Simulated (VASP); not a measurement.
# CeSi (CsCl type (invented)) (Pm-3m) in VASP: a series of runs

Runs on CeSi (CsCl type (invented)). Level: PBEsol. Tasks: single point, relaxation of cell and atoms.

Program: VASP 6.6.1. These are calculated values, not measurements. Logs are shortened: lines on timing, memory, paths and dates and some standing lists are left out, and cuts for length are marked.

## (1) The cell of the first run

It takes space group Pm-3m (No. 221, cubic). The conventional cell has a = 3.516 Å, b = 3.516 Å, c = 3.516 Å, α = 90.00°, β = 90.00°, γ = 90.00°. Ce (site symmetry m-3m) has 8 Si at 3.05 Å and 6 Ce at 3.52 Å within 4.0 Å. Within 4.0 Å of Si (site symmetry m-3m) lie 8 Ce at 3.05 Å and 6 Si at 3.52 Å.

## (2) Single point, PBEsol

INCAR

```
SYSTEM = CeSi
PREC = Accurate ; ENCUT = 520
EDIFF = 1E-7 ; ISMEAR = 0
SIGMA = 0.1 ; LREAL = .False.
LASPH = .True. ; NELM = 80
ALGO = Normal ; ISIF = 2
LWAVE = .False. ; LCHARG = .True.
GGA = PS ; LELF = .True.
LVHAR = .True. ; NBANDS = 15
```

KPOINTS

```
Automatic mesh
0
Gamma
  12 12 12
  0 0 0
```

POSCAR

```
CeSi
1.0
    3.5162382888      0.0000000000      0.0000000000
    0.0000000000      3.5162382888      0.0000000000
    0.0000000000      0.0000000000      3.5162382888
Ce Si
1 1
Direct
    0.0000000000      0.0000000000      0.0000000000
    0.5000000000      0.5000000000      0.5000000000
```

Potentials or basis: VASP PAW PBE potentials, release 64 (Ce, Si).

On the command line:

```console
> cat potpaw_PBE.64/Ce/POTCAR potpaw_PBE.64/Si/POTCAR > POTCAR
> mpirun -np 1 vasp_std > vasp.out
```

OUTCAR:

```text
SYSTEM = CeSi
   PREC = Accurate
   ENCUT = 520
   EDIFF = 1E-7
   ISMEAR = 0
   LREAL = .False.
   LASPH = .True.
   NELM = 80
   ISIF = 2
   GGA = PS

 ion  position               nearest neighbor table
   1  0.000  0.000  0.000-   2 3.05   2 3.05   2 3.05   2 3.05   2 3.05   2 3.05   2 3.05   2 3.05

   2  0.500  0.500  0.500-   1 3.05   1 3.05   1 3.05   1 3.05   1 3.05   1 3.05   1 3.05   1 3.05

  LATTYP: Found a simple cubic cell.
 ALAT       =     3.5162382888

  Lattice vectors:

 A1 = (   3.5162382888,   0.0000000000,   0.0000000000)
 A2 = (   0.0000000000,   3.5162382888,   0.0000000000)
 A3 = (   0.0000000000,   0.0000000000,   3.5162382888)

Analysis of symmetry for initial positions (statically):
=====================================================================
 Subroutine PRICEL returns:
 Original cell was already a primitive cell.

 Routine SETGRP: Setting up the symmetry group for a
 simple cubic supercell.

 Subroutine GETGRP returns: Found 48 space group operations
 (whereof 48 operations were pure point group operations)
 out of a pool of 48 trial point group operations.

The static configuration has the point symmetry O_h .

Analysis of symmetry for dynamics (positions and initial velocities):
=====================================================================
 Subroutine PRICEL returns:
 Original cell was already a primitive cell.

 Routine SETGRP: Setting up the symmetry group for a
 simple cubic supercell.

 Subroutine GETGRP returns: Found 48 space group operations
 (whereof 48 operations were pure point group operations)
 out of a pool of 48 trial point group operations.

The dynamic configuration has the point symmetry O_h .

 Subroutine INISYM returns: Found 48 space group operations
 (whereof 48 operations are pure point group operations),
 and found     1 'primitive' translations

----------------------------------------------------------------------------------------

                                     Primitive cell

  volume of cell :      43.4745

  direct lattice vectors                    reciprocal lattice vectors
     3.516238289  0.000000000  0.000000000     0.284394833  0.000000000  0.000000000
     0.000000000  3.516238289  0.000000000     0.000000000  0.284394833  0.000000000
     0.000000000  0.000000000  3.516238289     0.000000000  0.000000000  0.284394833

  length of vectors
     3.516238289  3.516238289  3.516238289     0.284394833  0.284394833  0.284394833

  position of ions in fractional coordinates (direct lattice)
     0.000000000  0.000000000  0.000000000
     0.500000000  0.500000000  0.500000000

  ion indices of the primitive-cell ions
   primitive index   ion index
                 1           1
                 2           2

----------------------------------------------------------------------------------------

 KPOINTS: Automatic mesh

Automatic generation of k-mesh.
 Grid dimensions read from file:
 generate k-points for:   12   12   12

 Generating k-lattice:

  Cartesian coordinates                     Fractional coordinates (reciprocal lattice)
     0.023699569  0.000000000  0.000000000     0.083333333  0.000000000  0.000000000
     0.000000000  0.023699569  0.000000000     0.000000000  0.083333333  0.000000000
     0.000000000  0.000000000  0.023699569     0.000000000  0.000000000  0.083333333

  Length of vectors
     0.023699569  0.023699569  0.023699569

  Shift w.r.t. Gamma in fractional coordinates (k-lattice)
     0.000000000  0.000000000  0.000000000

 Subroutine IBZKPT returns following result:
 ===========================================

 Found     84 irreducible k-points:

 Following reciprocal coordinates:
            Coordinates               Weight
  0.000000  0.000000  0.000000      1.000000
  0.083333  0.000000  0.000000      6.000000
  0.166667  0.000000  0.000000      6.000000
  0.250000  0.000000  0.000000      6.000000
  0.333333  0.000000  0.000000      6.000000
  0.416667  0.000000  0.000000      6.000000
[... 16 lines left out ...]
  0.333333  0.333333  0.000000     12.000000
  0.416667  0.333333  0.000000     24.000000
 [... further k-points ...]
   k-points           NKPTS =     84   k-points in BZ     NKDIM =     84   number of bands    NBANDS=     15
   number of dos      NEDOS =    301   number of ions     NIONS =      2
   total plane-waves  NPLWV =  21952
   dimension x,y,z NGX =    28 NGY =   28 NGZ =   28
   dimension x,y,z NGXF=    56 NGYF=   56 NGZF=   56
   ions per type =               1   1
   NGX,Y,Z   is equivalent  to a cutoff of  13.24, 13.24, 13.24 a.u.
   NGXF,Y,Z  is equivalent  to a cutoff of  26.48, 26.48, 26.48 a.u.
 SYSTEM =  CeSi
   PREC   = accura    normal or accurate (medium, high low for compatibility)
   ISTART =      0    job   : 0-new  1-cont  2-samecut
   ICHARG =      2    charge: 1-file 2-atom 10-const
   ISPIN  =      1    spin polarized calculation?
   LNONCOLLINEAR =      F non collinear calculations
   LSORBIT =      F    spin-orbit coupling
   LASPH  =      T    aspherical Exc in radial PAW
   ENCUT  =  520.0 eV  38.22 Ry    6.18 a.u.   6.54  6.54  6.54*2*pi/ulx,y,z
   NELM   =     80;   NELMIN=  2; NELMDL= -5     # of ELM steps
   EDIFF  = 0.1E-06   stopping-criterion for ELM
   LREAL  =      F    real-space projection
   EDIFFG = 0.1E-05   stopping-criterion for IOM
   NSW    =      0    number of steps for IOM
   IBRION =     -1    ionic relax: 0-MD 1-quasi-New 2-CG
   NFREE  =      0    steps in history (QN), initial steepest desc. (CG)
   ISIF   =      2    stress and relaxation
   ISYM   =      2    0-nonsym 1-usesym 2-fastsym
   POTIM  = 0.5000    time-step for ionic-motion
   TEBEG  =    0.0;   TEEND  =   0.0 temperature during run
   PSTRESS=    0.0 pullay stress
   NELECT =      16.0000    total number of electrons
   NUPDOWN=      -1.0000    fix difference up-down
   EMIN   =  10.00;   EMAX   =-10.00  energy-range for DOS
   EFERMI =   0.00;   METHOD = LEGACY
   ISMEAR =     0;   SIGMA  =   0.10  broadening in eV -4-tet -1-fermi 0-gaus
   EFERMI_NEDOS =   21; number of points for ismear=-14 and -15
   IALGO  =     38    algorithm
   IMIX   =      4    mixing-type and parameters
     AMIX     =   0.40;   BMIX     =  1.00
     AMIX_MAG =   1.60;   BMIX_MAG =  1.00
  volume/ion in A,a.u.               =      21.74       146.69
  Fermi-wavevector in a.u.,A,eV,Ry     =   1.173194  2.217015 18.726846  1.376384
  Thomas-Fermi vector in A             =   2.309611
   LORBIT       =      0    0 simple, 1 ext, 2 COOP (PROOUT), +10 PAW based schemes
   GGA     = PS    functional components
   LHFCALC =     F    Hartree Fock is set to
   AEXX    =    0.0000 exact exchange contribution
   IVDW    =     0    specifies the selected vdW correction
   LEPSILON=     F    determine dielectric tensor
   LRPA    =     F    only Hartree local field effects (RPA)
 non-spin polarized calculation
 Gauss-broadening in eV      SIGMA  =   0.10
  energy-cutoff  :      520.00
  volume of cell :       43.47
 maximum number of plane-waves:      1193
 NGX is ok and might be reduce to    28
   NGX = 13   NGY = 13   NGZ = 13

 number of electron      16.0000000 magnetization

 Free energy of the ion-electron system (eV)
  ---------------------------------------------------
  ext. energy  EPLUGINS =         0.00000000
  ---------------------------------------------------
  free energy    TOTEN  =       -13.16166004 eV

  energy without entropy =      -13.13038744  energy(sigma->0) =      -13.14602374

 E-fermi :   8.6290     XC(G=0): -11.0830

 val. band max:        8.6288045181   @ k =   0.4167   0.3333   0.0000
 cond. band min:       8.6309110219   @ k =   0.2500   0.1667   0.0000
 fundamental gap:      0.0021065038
 Fermi energy:         8.6289601707

 k-point     1 :       0.0000    0.0000    0.0000
  band No.  band energies     occupation
      1     -25.9171      2.00000
      2      -8.2255      2.00000
      3      -8.2255      2.00000
      4      -8.2255      2.00000
      5      -0.2329      2.00000
      6       7.2353      2.00000
      7       7.2353      2.00000
      8       8.7284      0.15971
      9       8.7284      0.15971
     10       8.7284      0.15971
     11       9.1165      0.00000
     12       9.1165      0.00000
     13       9.1165      0.00000
     14       9.3673      0.00000
     15      11.6404      0.00000

 k-point     2 :       0.0833    0.0000    0.0000
  band No.  band energies     occupation
      1     -25.9096      2.00000
      2      -8.3276      2.00000
      3      -8.2165      2.00000
      4      -8.2165      2.00000
      5      -0.1004      2.00000
      6       7.2661      2.00000
      7       7.2875      2.00000
      8       8.6606      0.65466
      9       8.7213      0.19182
     10       8.7213      0.19182
     11       9.1084      0.00000
     12       9.1203      0.00000
     13       9.1203      0.00000
     14       9.3581      0.00000
     15      11.2682      0.00000

 k-point     3 :       0.1667    0.0000    0.0000
  band No.  band energies     occupation
      1     -25.8888      2.00000
      2      -8.5927      2.00000
      3      -8.1916      2.00000
      4      -8.1916      2.00000
      5       0.2659      2.00000
      6       7.1214      2.00000
      7       7.4394      2.00000
      8       8.6075      1.23837
      9       8.6952      0.34889
     10       8.6952      0.34889
     11       9.0822      0.00000
     12       9.1299      0.00000
     13       9.1299      0.00000
     14       9.3339      0.00000
     15      10.6156      0.00000
[... 343 lines left out ...]
 k-point    23 :       0.3333    0.3333    0.0000
  band No.  band energies     occupation
      1     -25.7491      2.00000
      2      -9.0772      2.00000
      3      -9.0002      2.00000
      4      -8.0282      2.00000
      5       1.5893      2.00000
      6       5.9742      2.00000
      7       7.4415      2.00000
      8       8.6181      1.12169
      9       8.8901      0.00022
     10       9.0049      0.00000
     11       9.0637      0.00000
     12       9.2853      0.00000
     13       9.2883      0.00000
     14       9.4392      0.00000
     15       9.8068      0.00000

 k-point    24 :       0.4167    0.3333    0.0000
  band No.  band energies     occupation
      1     -25.7287      2.00000
      2      -9.2393      2.00000
      3      -8.9859      2.00000
      4      -8.0048      2.00000
      5       1.5436      2.00000
      6       6.1570      2.00000
      7       7.3499      2.00000
      8       8.6288      1.00176
      9       8.8470      0.00204
     10       9.0458      0.00000
     11       9.0777      0.00000
     12       9.2921      0.00000
     13       9.3766      0.00000
     14       9.5068      0.00000
     15       9.7325      0.00000

 [... further k-points ...]
[... 5 lines left out ...]
  --------------------------------------------------------------------------------------
  -------------------------------------------------------------------------------------
  Total       -0.0471115     -0.0471115     -0.0471115      0.0000000      0.0000000      0.0000000
  in kB       -1.7362121     -1.7362121     -1.7362121      0.0000000      0.0000000      0.0000000
  external PRESSURE =      -1.7362121 kB  Pullay stress =       0.0000000 kB

 VOLUME and BASIS-vectors are now :
 -----------------------------------------------------------------------------
  energy-cutoff  :      520.00
  volume of cell :       43.47
      direct lattice vectors                 reciprocal lattice vectors
     3.516238289  0.000000000  0.000000000     0.284394833  0.000000000  0.000000000
     0.000000000  3.516238289  0.000000000     0.000000000  0.284394833  0.000000000
     0.000000000  0.000000000  3.516238289     0.000000000  0.000000000  0.284394833

 POSITION                                       TOTAL-FORCE (eV/Angst)
 -----------------------------------------------------------------------------------
      0.00000      0.00000      0.00000         0.000000      0.000000      0.000000
      1.75812      1.75812      1.75812         0.000000      0.000000      0.000000
 -----------------------------------------------------------------------------------
    total drift:                               -0.000000      0.000000     -0.000000

  FREE ENERGIE OF THE ION-ELECTRON SYSTEM (eV)
  ---------------------------------------------------
  free  energy   TOTEN  =       -13.1616600357 eV

  energy  without entropy=      -13.1303874375  energy(sigma->0) =      -13.14602374
```

Wall time 56 s (1 thread of Intel Xeon Platinum 8259CL at 2.50GHz (Skylake/Cascade Lake), shared host); peak memory 0.21 GiB.

What came out:

```yaml
Free_energy: -13.1617 eV
Pressure: -0.2 GPa
Band_gap_on_the_k_mesh: zero (band 8 reaches 8.75 eV, above the bottom of band 9 at 8.40 eV)
```

Caveat: the PAW data sets were made with another functional, which shifts forces and pressure a little; spin-orbit coupling is left out, which moves the levels of the heavy elements; without U or exact exchange the f levels are misplaced, which can shift volumes. Spin polarisation is off, so any magnetic state and its effect on volume and gap are missing.

## (3) Relaxation of cell and atoms, PBEsol

This run uses another cell than the first one, of 23.35 Å³/atom, 1.074 times its volume.

INCAR

```
PREC = Accurate
ENCUT = 600
EDIFF = 1E-6
ISMEAR = 0
SIGMA = 0.1
LREAL = False
LASPH = True
NELM = 80
ALGO = Normal
ISIF = 3
LWAVE = False
LCHARG = False
GGA = PS
IBRION = 2
NSW = 100
EDIFFG = -0.005
```

KPOINTS

```
Automatic mesh
0
Gamma
  12 12 12
```

POSCAR

```
CeSi
1.0
    3.6009300000      0.0000000000      0.0000000000
    0.0000000000      3.6009300000      0.0000000000
    0.0000000000      0.0000000000      3.6009300000
Ce Si
1 1
Direct
    0.0000000000      0.0000000000      0.0000000000
    0.5000000000      0.5000000000      0.5000000000
```

Potentials or basis: VASP PAW PBE potentials, release 64 (Ce, Si).

On the command line:

```console
> cat potpaw_PBE.64/Ce/POTCAR potpaw_PBE.64/Si/POTCAR > POTCAR
> mpirun -np 1 vasp_std > vasp.out
```

Run time: 3.3 min. Hardware: 1 thread of Intel Xeon Platinum 8259CL at 2.50GHz (Skylake/Cascade Lake), shared host; peak memory 0.24 GiB.

Results (log left out):

```
Free energy                            : -13.1623 eV
Relaxed volume                         : 21.74 Å³/atom
Relaxed cell                           : a = 3.516 Å, b = 3.516 Å, c = 3.516 Å, α = 90.00°, β = 90.00°, γ = 90.00°
Space group after relaxing (to 0.05 Å) : Pm-3m (No. 221)
Energy gained by relaxing              : 25.9 meV/atom
Ionic steps                            : 3
Pressure after relaxing                : 0.0 GPa
Band gap on the k mesh                 : zero (band 8 reaches 8.75 eV, above the bottom of band 9 at 8.40 eV)
```

Step by step:
```
step  energy change (eV)  largest force (eV/Å)  pressure (GPa)  volume (Å³)
   1              0.0000                0.0000           -4.91        46.69
   2             -0.0396                0.0000            2.86        42.02
   3             -0.0517                0.0000            0.01        43.48
```

Final structure:
```yaml
crystal:
  lattice:
    - [3.51630, 0.00000, 0.00000]
    - [0.00000, 3.51630, 0.00000]
    - [0.00000, 0.00000, 3.51630]
  atoms:
    - { symbol: Ce, position: [0.00000, 0.00000, 0.00000] }
    - { symbol: Si, position: [0.50000, 0.50000, 0.50000] }
```

Levels at points of the mesh, in eV from the Fermi level:
```tsv
k point	band 4	band 5	band 6	band 7	band 8	band 9	band 10	band 11	band 12
(0.00, 0.00, 0.00)	-16.85	-8.86	-1.39	-1.39	0.10	0.10	0.10	0.49	0.49
(0.50, 0.00, 0.00)	-16.72	-6.26	-4.19	-0.28	-0.28	-0.14	0.03	0.37	0.49
(0.50, 0.50, 0.00)	-16.59	-7.41	-1.35	-1.35	-0.39	0.05	0.47	0.47	0.80
(0.50, 0.50, 0.50)	-17.64	-5.21	-4.02	-4.02	-4.02	0.48	0.48	0.48	0.76
```

Caveat: the PAW data sets were made with another functional, which shifts forces and pressure a little; spin-orbit coupling is left out, which moves the levels of the heavy elements; without U or exact exchange the f levels are misplaced, which can shift volumes.
